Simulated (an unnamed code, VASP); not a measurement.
# TePtS in two plane-wave programs

Wanted: the spread between two codes on one cell, functional and k mesh. The cell is taken from a series of runs on this material, whose earlier steps may have relaxed, scaled, displaced or heated it; both programs get it as it stands.

Program: the unnamed code. Level of theory: plane waves, with VASP 6.6.1 beside it; LDA. Results are calculated unless marked as measured.

## 1. Set-up

The cell holds 3 atoms: 1 Pt, 1 S and 1 Te. Cell: a = 3.732 Å, b = 3.732 Å, c = 30.000 Å, α = 90.0°, β = 90.0°, γ = 120.0°. Vacuum lies along c.

## 2. VASP: zone-centre phonons, LDA

Second derivatives magnify differences that forces hide, and they need a tight electronic threshold.

Lines of VASP's logs that name or quote its potential files are left out.

The input, INCAR:

```
SYSTEM = TePtS
PREC = Accurate
ENCUT = 500
EDIFF = 1E-08
NELM = 120
ISMEAR = 0
SIGMA = 0.01
LREAL = .FALSE.
ALGO = Normal
GGA = PW92
NBANDS = 17
LASPH = .TRUE.
LORBIT = 11
LWAVE = .FALSE.
LCHARG = .FALSE.
ISIF = 2
IBRION = 8
LEPSILON = .TRUE.
GGA_COMPAT = .FALSE.
EFERMI = MIDGAP
NELMDL = -8
```

The input, POSCAR:

```
TePtS
1.0
    3.7317378042      0.0000000000      0.0000000000
   -1.8658689021      3.2317797387      0.0000000000
    0.0000000000      0.0000000000     30.0000000000
Pt S Te
1 1 1
Direct
    0.0000000000      0.0000000000      0.3351372719
    0.3333333333      0.6666666667      0.3740083472
    0.6666666667      0.3333333333      0.2875210475
```

The input, KPOINTS:

```
Automatic mesh
0
Gamma
12 12 1
0 0 0
```

The projector-augmented-wave data sets are Pt, S and Te (LDA family, release 64).

Run with:

```bash
> export OMP_NUM_THREADS=3
> mpirun -np 1 vasp_std
```

Numbers of over 12 decimals in the logs are rounded to 6 here.

Output:

```text
[banner, memory and clock lines left out]
running    1 mpi-ranks, on    1 nodes
 distrk:  each k-point on    1 cores,    1 groups
 distr:  one band on    1 cores,    1 groups
 Offloading initialized ...    1 GPUs detected
 POSCAR found type information on POSCAR PtS Te
 POSCAR found :  3 types and       3 ions
|                                                                             |
|               ----> ADVICE to this user running VASP <----                  |
|                                                                             |
|     You enforced a specific xc type in the INCAR file but a different       |
|     [... a line on the potential file left out ...]
|     I HOPE YOU KNOW WHAT YOU ARE DOING!                                     |
|                                                                             |

 LDA part: xc-table for (Slater(with rela. corr.)+PW92), standard interpolation
 POSCAR, INCAR and KPOINTS ok, starting setup
 FFT: planning ... GRIDC
 FFT: planning ... GRID_SOFT
 FFT: planning ... GRID
 WAVECAR not read
 entering main loop
       N       E                     dE             d eps       ncg     rms          rms(c)
DAV:   1     0.169116516569E+03    0.16912E+03   -0.66493E+03   646   0.875E+02
DAV:   2     0.175264275459E+01   -0.16736E+03   -0.15815E+03  1056   0.155E+02
DAV:   3    -0.173643566950E+02   -0.19117E+02   -0.18877E+02   818   0.671E+01
DAV:   4    -0.177619963641E+02   -0.39764E+00   -0.39694E+00   891   0.114E+01
DAV:   5    -0.177692138067E+02   -0.72174E-02   -0.72168E-02   978   0.150E+00
DAV:   6    -0.177693713268E+02   -0.15752E-03   -0.15752E-03   944   0.173E-01
DAV:   7    -0.177693728200E+02   -0.14932E-05   -0.14932E-05   999   0.174E-02
DAV:   8    -0.177693728504E+02   -0.30346E-07   -0.30346E-07   953   0.213E-03    0.150E+01
DAV:   9    -0.168735272805E+02    0.89585E+00   -0.49251E+00   869   0.203E+01    0.922E+00
DAV:  10    -0.167870042267E+02    0.86523E-01   -0.16518E+00   810   0.114E+01    0.337E+00
DAV:  11    -0.166959310233E+02    0.91073E-01   -0.22507E-01   875   0.457E+00    0.697E-01
DAV:  12    -0.166944868815E+02    0.14441E-02   -0.37969E-02   947   0.135E+00    0.375E-01
DAV:  13    -0.166944181638E+02    0.68718E-04   -0.22235E-03   863   0.381E-01    0.210E-01
DAV:  14    -0.166945936067E+02   -0.17544E-03   -0.97416E-04   888   0.217E-01    0.695E-02
[...]
DAV:  24    -0.166950474217E+02   -0.39080E-05   -0.18890E-07   777   0.105E-03    0.480E-04
DAV:  25    -0.166950485731E+02   -0.11514E-05   -0.33570E-08   759   0.385E-04    0.222E-04
DAV:  26    -0.166950490879E+02   -0.51486E-06   -0.44315E-09   735   0.328E-04    0.131E-04
DAV:  27    -0.166950495443E+02   -0.45638E-06   -0.57750E-09   671   0.226E-04    0.205E-04
DAV:  28    -0.166950496532E+02   -0.10886E-06   -0.58018E-10   702   0.919E-05    0.640E-05
DAV:  29    -0.166950496897E+02   -0.36493E-07   -0.11609E-10   679   0.484E-05    0.523E-05
DAV:  30    -0.166950497128E+02   -0.23181E-07   -0.11087E-10   628   0.709E-05    0.435E-05
DAV:  31    -0.166950497179E+02   -0.50286E-08   -0.15642E-11   702   0.195E-05
   1 F= -.16695050E+02 E0= -.16695050E+02  d E =0.000000E+00
 Linear response reoptimize wavefunctions to high precision
DAV:   1    -0.166950497231E+02   -0.52169E-08   -0.17100E-11   553   0.134E-05
DAV:   2    -0.166950497231E+02    0.00000E+00    0.12430E-12   784   0.392E-06
 Linear response G [H, r] |phi>, progress :
  Direction:   1
       N       E                     dE             d eps       ncg     rms
RMM:   1    -0.124060197098E+03   -0.12406E+03   -0.88964E+01  1741   0.813E+01
RMM:   2    -0.100436653418E+03    0.23624E+02   -0.15056E+01  1155   0.218E+01
RMM:   3    -0.100745744694E+03   -0.30909E+00   -0.78298E-01  1143   0.433E+00
RMM:   4    -0.100774103892E+03   -0.28359E-01   -0.45573E-02  1167   0.897E-01
RMM:   5    -0.100775517730E+03   -0.14138E-02   -0.46819E-03  1179   0.238E-01
RMM:   6    -0.100775678426E+03   -0.16070E-03   -0.53083E-04  1193   0.634E-02
[...]
RMM:   7    -0.248553291731E+00    0.12056E-04   -0.12942E-06  4413   0.652E-03    0.137E-03
RMM:   8    -0.248544739449E+00    0.85523E-05   -0.43728E-07  4372   0.271E-03    0.309E-04
RMM:   9    -0.248545034708E+00   -0.29526E-06   -0.22680E-07  4524   0.667E-04    0.128E-04
RMM:  10    -0.248545491166E+00   -0.45646E-06   -0.51568E-08  4597   0.239E-04    0.275E-05
RMM:  11    -0.248545592352E+00   -0.10119E-06   -0.47787E-08  4644   0.684E-05    0.138E-05
RMM:  12    -0.248545660327E+00   -0.67974E-07   -0.12749E-09  4563   0.337E-05    0.401E-06
RMM:  13    -0.248545704517E+00   -0.44191E-07   -0.10855E-08  4629   0.236E-05    0.208E-06
RMM:  14    -0.248545710585E+00   -0.60675E-08    0.24842E-09  4486   0.192E-05    0.146E-06
 first order change of Fermi-energy  -0.20176E-03
 force on displaced ion       1 direction 1 : -14.967  -0.001   0.000
 Born effective charge ion    1 direction 1 :   2.049  -0.000   0.000
 Linear response progress:
  Degree of freedom:   2/  6
       N       E                     dE             d eps       ncg     rms          rms(c)
RMM:   1    -0.293433647624E+00   -0.29343E+00   -0.25510E-01  1223   0.338E+00
RMM:   2    -0.286873967530E+00    0.65597E-02   -0.78183E-03  1016   0.557E-01    0.244E-01
[...]
RMM:   4    -0.980493532284E-01   -0.11980E-03   -0.37941E-05  4193   0.368E-02    0.122E-02
RMM:   5    -0.980403647951E-01    0.89884E-05   -0.10654E-06  4420   0.829E-03    0.452E-03
RMM:   6    -0.980236830505E-01    0.16682E-04   -0.69639E-07  4433   0.330E-03    0.113E-03
RMM:   7    -0.980282708450E-01   -0.45878E-05   -0.20883E-07  4482   0.982E-04    0.324E-04
RMM:   8    -0.980288274513E-01   -0.55661E-06   -0.26662E-08  4596   0.295E-04    0.761E-05
RMM:   9    -0.980286946897E-01    0.13276E-06    0.13405E-07  4598   0.970E-05    0.413E-05
RMM:  10    -0.980285675171E-01    0.12717E-06    0.28057E-08  4483   0.649E-05    0.106E-05
RMM:  11    -0.980286552293E-01   -0.87712E-07    0.12075E-08  4688   0.340E-05    0.421E-06
RMM:  12    -0.980286703869E-01   -0.15158E-07    0.54297E-08  4551   0.271E-05    0.135E-06
RMM:  13    -0.980286741593E-01   -0.37725E-08    0.23108E-08  4411   0.243E-05    0.676E-07
 first order change of Fermi-energy   0.14705E-03
 force on displaced ion       2 direction 1 :  -6.997  -0.000   0.000
 Born effective charge ion    2 direction 1 :  -2.039   0.000   0.000
 Linear response progress:
  Degree of freedom:   4/  6
       N       E                     dE             d eps       ncg     rms          rms(c)
RMM:   1    -0.138198778724E+00   -0.13820E+00    0.26604E-03  1486   0.190E+00
RMM:   2    -0.135642749484E+00    0.25560E-02   -0.27577E-03  1067   0.312E-01    0.232E-01
RMM:   3    -0.135473025121E+00    0.16972E-03   -0.22916E-04  1091   0.792E-02    0.144E-01
RMM:   4    -0.135428454367E+00    0.44571E-04   -0.83490E-05  1116   0.551E-02    0.202E-02
RMM:   5    -0.135454690404E+00   -0.26236E-04   -0.29361E-05  1137   0.318E-02    0.113E-02
RMM:   6    -0.135461978550E+00   -0.72881E-05   -0.16994E-06  1112   0.705E-03    0.466E-03
RMM:   7    -0.135469200938E+00   -0.72224E-05   -0.40409E-07  1156   0.320E-03    0.131E-03
RMM:   8    -0.135466384970E+00    0.28160E-05   -0.68665E-08  1153   0.143E-03    0.759E-04
RMM:   9    -0.135467783119E+00   -0.13981E-05   -0.12274E-08  1161   0.440E-04    0.184E-04
RMM:  10    -0.135468855747E+00   -0.10726E-05    0.41522E-09  1154   0.183E-04    0.129E-04
RMM:  11    -0.135470314871E+00   -0.14591E-05    0.31094E-08  1152   0.206E-04    0.588E-05
RMM:  12    -0.135471311374E+00   -0.99650E-06    0.17520E-07  1198   0.244E-04    0.735E-05
RMM:  13    -0.135471926232E+00   -0.61486E-06   -0.10299E-07  1219   0.135E-04    0.230E-05
RMM:  14    -0.135472189972E+00   -0.26374E-06   -0.33524E-08  1207   0.643E-05    0.191E-05
RMM:  15    -0.135472211037E+00   -0.21065E-07   -0.30713E-08  1236   0.666E-05    0.137E-05
RMM:  16    -0.135472207446E+00    0.35913E-08   -0.18175E-08  1240   0.481E-05    0.126E-05
 first order change of Fermi-energy  -0.61513E+00
 force on displaced ion       2 direction 3 :  -0.000  -0.000  -9.481
 Born effective charge ion    2 direction 3 :   0.000   0.000   0.001
 Linear response progress:
  Degree of freedom:   5/  6
       N       E                     dE             d eps       ncg     rms          rms(c)
RMM:   1    -0.410906195548E-01   -0.41091E-01    0.25834E-02  6281   0.109E+00
RMM:   2    -0.407700895033E-01    0.32053E-03   -0.19070E-03  4175   0.225E-01    0.947E-02
RMM:   3    -0.407079106951E-01    0.62179E-04   -0.85516E-05  4174   0.563E-02    0.592E-02
RMM:   4    -0.406557129555E-01    0.52198E-04   -0.26307E-05  4240   0.296E-02    0.679E-03
RMM:   5    -0.406461638695E-01    0.95491E-05   -0.12112E-06  4468   0.688E-03    0.349E-03
RMM:   6    -0.406389563829E-01    0.72075E-05   -0.27148E-07  4418   0.273E-03    0.105E-03
RMM:   7    -0.406386367068E-01    0.31968E-06    0.16700E-08  4561   0.708E-04    0.551E-04
RMM:   8    -0.406384374552E-01    0.19925E-06   -0.53234E-08  4608   0.238E-04    0.177E-04
RMM:   9    -0.406384117743E-01    0.25681E-07   -0.14451E-08  4593   0.776E-05    0.871E-05
RMM:  10    -0.406384222069E-01   -0.10433E-07   -0.98774E-09  4589   0.425E-05    0.198E-05
RMM:  11    -0.406384195371E-01    0.26698E-08   -0.10980E-08  4665   0.191E-05    0.436E-06
 first order change of Fermi-energy   0.13854E-03
 force on displaced ion       3 direction 1 :  -9.461  -0.000  -0.000
 Born effective charge ion    3 direction 1 :   0.001  -0.000  -0.000
 Linear response progress:
  Degree of freedom:   6/  6
       N       E                     dE             d eps       ncg     rms          rms(c)
RMM:   1    -0.821568876147E-01   -0.82157E-01    0.24597E-02  1512   0.109E+00
RMM:   2    -0.811548015150E-01    0.10021E-02   -0.15592E-03  1056   0.228E-01    0.158E-01
RMM:   3    -0.809518199444E-01    0.20298E-03   -0.16198E-04  1115   0.678E-02    0.107E-01
RMM:   4    -0.808447899904E-01    0.10703E-03   -0.13948E-04  1178   0.529E-02    0.334E-02
RMM:   5    -0.808142622729E-01    0.30528E-04   -0.42014E-05  1152   0.279E-02    0.135E-02
RMM:   6    -0.808242506507E-01   -0.99884E-05   -0.46566E-06  1153   0.115E-02    0.666E-03
RMM:   7    -0.808268453794E-01   -0.25947E-05   -0.34774E-07  1169   0.314E-03    0.237E-03
RMM:   8    -0.808286523640E-01   -0.18070E-05   -0.14113E-07  1163   0.171E-03    0.179E-03
RMM:   9    -0.808303431580E-01   -0.16908E-05   -0.85510E-08  1164   0.127E-03    0.919E-04
RMM:  10    -0.808316225474E-01   -0.12794E-05   -0.18759E-08  1158   0.373E-04    0.639E-04
RMM:  11    -0.808359167814E-01   -0.42942E-05   -0.13634E-07  1193   0.850E-04    0.259E-04
RMM:  12    -0.808370693393E-01   -0.11526E-05   -0.16716E-07  1215   0.308E-04    0.253E-04
RMM:  13    -0.808384705303E-01   -0.14012E-05   -0.56531E-08  1244   0.377E-04    0.688E-05
RMM:  14    -0.808386190310E-01   -0.14850E-06   -0.26206E-07  1235   0.114E-04    0.413E-05
RMM:  15    -0.808387252117E-01   -0.10618E-06   -0.33522E-07  1278   0.140E-04    0.157E-05
RMM:  16    -0.808387659813E-01   -0.40770E-07   -0.82487E-08  1282   0.114E-04    0.351E-05
RMM:  17    -0.808388099490E-01   -0.43968E-07    0.22549E-09  1263   0.662E-05    0.475E-06
RMM:  18    -0.808388225049E-01   -0.12556E-07    0.81156E-08  1221   0.398E-05    0.606E-06
RMM:  19    -0.808388361170E-01   -0.13612E-07    0.20794E-08  1251   0.445E-05    0.569E-06
RMM:  20    -0.808388430502E-01   -0.69332E-08   -0.80297E-08  1151   0.277E-05    0.180E-06
 first order change of Fermi-energy   0.50158E+00
 force on displaced ion       3 direction 3 :  -0.000   0.000 -10.685
 Born effective charge ion    3 direction 3 :  -0.000  -0.000   0.047
 Born effective charges drift removed
 Linear response finished
```

(Part 1 of 3 ends here.)

[Lines on the potential files, build, host, timing and source positions are cut from VASP's logs without a mark.]

[Logs are printed without paths, hosts, clocks, repeated set-up lines and the standing remarks that a program may print on its own settings, such as how far it seeks lower states.]

[Hosts, paths, dates, database ids (printed as entryN), source tags and the programs' standing remarks are cut or masked in the printed files.]

[VASP runs that did not converge can be left out without a line of their own.]
